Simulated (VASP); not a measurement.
All values below come from PBEsol GGA, VASP's PBE PAW potentials (set 64) (plane waves; VASP 6.6.1).

The input files of a VASP run:

**INCAR**
```
ISIF = 4
GGA = PS   ! PBEsol
NSW = 30   ! most ionic steps
SYSTEM = Mg3Sb2
IBRION = 2
ENCUT = 520   ! plane-wave cut-off (eV)
LASPH = .TRUE.
LREAL = .FALSE.   ! projection in real space or not
EDIFFG = -0.01   ! ionic stop
PREC = Accurate
LMAXMIX = 4
ALGO = Normal   ! blocked Davidson
ISMEAR = 0   ! Gaussian
LCHARG = .FALSE.
LWAVE = .FALSE.
NELM = 100   ! most electronic steps
SIGMA = 0.05
EDIFF = 1E-7   ! SCF stop (eV)
```

**POSCAR**
```
Mg3Sb2
1.0
  2.3263648564  -4.0293822905   0.0000000000
  2.3263648564   4.0293822905   0.0000000000
  0.0000000000   0.0000000000   7.2962027876
Mg Sb
3 2
direct
  0.0000000000   0.0000000000   1.0000000000
  0.3333330000   0.6666670000   0.6339901148
  0.6666670000   0.3333330000   0.3660098852
  0.3333330000   0.6666670000   0.2241337230
  0.6666670000   0.3333330000   0.7758662770
```

File KPOINTS:
```
Automatic mesh
0
Gamma
6 6 3
0 0 0
```

POTCAR, in this order: Mg Sb (PBE.64 set). Program: vasp_std.

Output

### OSZICAR
```
       N       E                     dE             d eps       ncg     rms          rms(c)
DAV:   1     0.497752475621E+02    0.49775E+02   -0.53188E+03   408   0.101E+03
DAV:   2    -0.126164056713E+02   -0.62392E+02   -0.57682E+02   500   0.140E+02
DAV:   3    -0.166779570576E+02   -0.40616E+01   -0.40049E+01   508   0.382E+01
DAV:   4    -0.167471947577E+02   -0.69238E-01   -0.69162E-01   492   0.569E+00
DAV:   5    -0.167484673985E+02   -0.12726E-02   -0.12721E-02   488   0.891E-01    0.418E+00
DAV:   6    -0.161949469506E+02    0.55352E+00   -0.76309E-01   460   0.392E+00    0.250E+00
DAV:   7    -0.160730548572E+02    0.12189E+00   -0.46754E-01   488   0.316E+00    0.100E+00
DAV:   8    -0.160687841057E+02    0.42708E-02   -0.21640E-02   460   0.921E-01    0.556E-02
DAV:   9    -0.160687036754E+02    0.80430E-04   -0.85696E-04   496   0.206E-01    0.297E-02
DAV:  10    -0.160687172514E+02   -0.13576E-04   -0.67915E-05   476   0.550E-02    0.109E-02
DAV:  11    -0.160687232126E+02   -0.59612E-05   -0.11792E-05   460   0.210E-02    0.717E-03
DAV:  12    -0.160687228823E+02    0.33032E-06   -0.27161E-06   496   0.935E-03    0.180E-03
DAV:  13    -0.160687229924E+02   -0.11010E-06   -0.37587E-07   476   0.354E-03    0.610E-04
DAV:  14    -0.160687229106E+02    0.81805E-07   -0.69941E-08   288   0.146E-03
   1 F= -.16068723E+02 E0= -.16068541E+02  d E =-.160687E+02
       N       E                     dE             d eps       ncg     rms          rms(c)
DAV:   1    -0.160708262128E+02   -0.21032E-02   -0.30556E-02   456   0.106E+00    0.596E-02
DAV:   2    -0.160707365297E+02    0.89683E-04   -0.11682E-03   496   0.207E-01    0.349E-02
DAV:   3    -0.160706321889E+02    0.10434E-03   -0.23996E-04   500   0.823E-02    0.462E-03
DAV:   4    -0.160706331313E+02   -0.94239E-06   -0.16251E-05   460   0.236E-02    0.346E-03
DAV:   5    -0.160706331137E+02    0.17565E-07   -0.23108E-07   440   0.363E-03
   2 F= -.16070633E+02 E0= -.16070520E+02  d E =-.191020E-02
       N       E                     dE             d eps       ncg     rms          rms(c)
DAV:   1    -0.160738106787E+02   -0.31775E-02   -0.19002E-01   448   0.265E+00    0.150E-01
DAV:   2    -0.160732170605E+02    0.59362E-03   -0.73243E-03   484   0.517E-01    0.877E-02
DAV:   3    -0.160725451101E+02    0.67195E-03   -0.15193E-03   500   0.207E-01    0.122E-02
DAV:   4    -0.160725495769E+02   -0.44669E-05   -0.10733E-04   448   0.602E-02    0.821E-03
DAV:   5    -0.160725494886E+02    0.88330E-07   -0.17556E-06   500   0.957E-03    0.588E-03
DAV:   6    -0.160725494496E+02    0.38979E-07   -0.38948E-07   456   0.406E-03
   3 F= -.16072549E+02 E0= -.16072527E+02  d E =-.382654E-02
       N       E                     dE             d eps       ncg     rms          rms(c)
DAV:   1    -0.160725549816E+02   -0.54930E-05   -0.30834E-04   452   0.107E-01    0.614E-03
DAV:   2    -0.160725538638E+02    0.11178E-05   -0.11886E-05   484   0.208E-02    0.360E-03
DAV:   3    -0.160725526575E+02    0.12063E-05   -0.25744E-06   504   0.848E-03    0.441E-04
DAV:   4    -0.160725526624E+02   -0.48436E-08   -0.17000E-07   324   0.245E-03
   4 F= -.16072553E+02 E0= -.16072528E+02  d E =-.382975E-02
       N       E                     dE             d eps       ncg     rms          rms(c)
DAV:   1    -0.160728973798E+02   -0.34472E-03   -0.10542E-02   452   0.646E-01    0.297E-02
DAV:   2    -0.160728821755E+02    0.15204E-04   -0.54109E-04   460   0.150E-01    0.163E-02
DAV:   3    -0.160728612960E+02    0.20879E-04   -0.51043E-05   500   0.418E-02    0.532E-03
DAV:   4    -0.160728601668E+02    0.11292E-05   -0.84210E-06   456   0.179E-02    0.210E-03
DAV:   5    -0.160728600085E+02    0.15838E-06   -0.10198E-06   512   0.568E-03    0.625E-04
DAV:   6    -0.160728600097E+02   -0.12642E-08   -0.54127E-08   236   0.157E-03
   5 F= -.16072860E+02 E0= -.16072835E+02  d E =-.307347E-03
       N       E                     dE             d eps       ncg     rms          rms(c)
DAV:   1    -0.160729295720E+02   -0.69564E-04   -0.61422E-03   448   0.493E-01    0.227E-02
DAV:   2    -0.160729210350E+02    0.85371E-05   -0.31619E-04   460   0.114E-01    0.124E-02
DAV:   3    -0.160729089185E+02    0.12116E-04   -0.29719E-05   500   0.319E-02    0.407E-03
DAV:   4    -0.160729082781E+02    0.64040E-06   -0.49017E-06   452   0.136E-02    0.160E-03
DAV:   5    -0.160729081939E+02    0.84182E-07   -0.59015E-07   508   0.433E-03
   6 F= -.16072908E+02 E0= -.16072883E+02  d E =-.355532E-03
```

File OUTCAR:
```
------------------------ aborting loop because EDIFF is reached ----------------------------------------
  FORCE on cell =-STRESS in cart. coord.  units (eV):
  Direction    XX          YY          ZZ          XY          YZ          ZX
  --------------------------------------------------------------------------------------
  Total       -1.9734932     -1.9734933     -1.9509471      0.0000000      0.0000000      0.0000000
  in kB      -23.1154858    -23.1154872    -22.8514038      0.0000000      0.0000000      0.0000000
  external PRESSURE =     -23.0274589 kB  Pullay stress =       0.0000000 kB
  volume of cell :      136.79
      direct lattice vectors                 reciprocal lattice vectors
     2.318566125 -4.015874451  0.000000000     0.215650524 -0.124505884 -0.000000000
     2.318566125  4.015874451 -0.000000000     0.215650524  0.124505884  0.000000000
     0.000000000 -0.000000000  7.345368441     0.000000000  0.000000000  0.136140210
 POSITION                                       TOTAL-FORCE (eV/Angst)
 -----------------------------------------------------------------------------------
      0.00000      0.00000     -0.00000        -0.000000      0.000000      0.000000
      2.31857      1.33863      4.65219        -0.000000      0.000000     -0.002807
      2.31857     -1.33863      2.69318         0.000000     -0.000000      0.002807
      2.31857      1.33863      1.67119        -0.000000     -0.000000     -0.003734
      2.31857     -1.33863      5.67417         0.000000      0.000000      0.003734
 -----------------------------------------------------------------------------------
    total drift:                                0.000000      0.000000      0.000000
  FREE ENERGIE OF THE ION-ELECTRON SYSTEM (eV)
  ---------------------------------------------------
  free  energy   TOTEN  =       -16.0729081939 eV

  energy  without entropy=      -16.0728572483  energy(sigma->0) =      -16.07288272

 reached required accuracy - stopping structural energy minimisation
```
(Selected blocks of OUTCAR.)

File CONTCAR:
```
Mg3Sb2
   1.00000000000000
     2.3185661245733753   -4.0158744508541036    0.0000000000000000
     2.3185661245733753    4.0158744508541036   -0.0000000000000000
     0.0000000000000000   -0.0000000000000000    7.3453684405156281
  Mg              Sb
     3     2
Direct
     0.0000000000000000    0.0000000000000000    0.0000000000000000
     0.3333330000000032    0.6666669999999968    0.6333504720539616
     0.6666669999999968    0.3333330000000032    0.3666495279460384
     0.3333330000000032    0.6666669999999968    0.2275167369698728
     0.6666669999999968    0.3333330000000032    0.7724832630301272
```

OUTCAR:
```
 val. band max:        4.0295704269   @ k =   0.0000   0.0000   0.0000

 cond. band min:       4.2098049527   @ k =   0.5000   0.0000   0.3333


 Fermi energy:         4.1078558763

 k-point     1 :       0.0000    0.0000    0.0000
  band No.  band energies     occupation
      1      -6.0783      2.00000
      2      -4.9321      2.00000
      3      -0.7149      2.00000
      4       2.9854      2.00000
      5       2.9854      2.00000
      6       3.6535      2.00000
      7       3.6535      2.00000
      8       4.0296      1.97319
      9       4.8582      0.00000
     10       5.1334      0.00000
     11       7.0339      0.00000
     12       7.0339      0.00000

 k-point     2 :       0.1667    0.0000    0.0000
  band No.  band energies     occupation
      1      -5.9007      2.00000
      2      -4.8332      2.00000
      3      -0.4836      2.00000
      4       1.6235      2.00000
      5       2.3479      2.00000
      6       2.5572      2.00000
      7       3.6024      2.00000
      8       3.7693      2.00000
      9       5.6141      0.00000
     10       6.0173      0.00000
     11       6.8514      0.00000
     12       7.3212      0.00000

 k-point     3 :       0.3333    0.0000    0.0000
  band No.  band energies     occupation
      1      -5.4383      2.00000
      2      -4.6618      2.00000
      3       0.0152      2.00000
      4       0.2728      2.00000
      5       0.9671      2.00000
      6       2.0295      2.00000
      7       2.8323      2.00000
      8       3.3170      2.00000
      9       4.7085      0.00000
     10       6.0353      0.00000
     11       6.4129      0.00000
     12       7.0233      0.00000

 k-point     4 :       0.5000    0.0000    0.0000
  band No.  band energies     occupation
      1      -5.0595      2.00000
      2      -4.6730      2.00000
      3      -0.4930      2.00000
      4       0.3732      2.00000
      5       0.9201      2.00000
      6       1.8299      2.00000
...
```

Unless said otherwise, spin-orbit coupling is left out, though it shifts the bands of the heavy elements here.

The compound is Mg3Sb2 in the a-la2o3 structure. This cell is one point of a volume scan, at 1.06 of the reference volume. Symmetry was kept, so distortions that lower it aren't found.
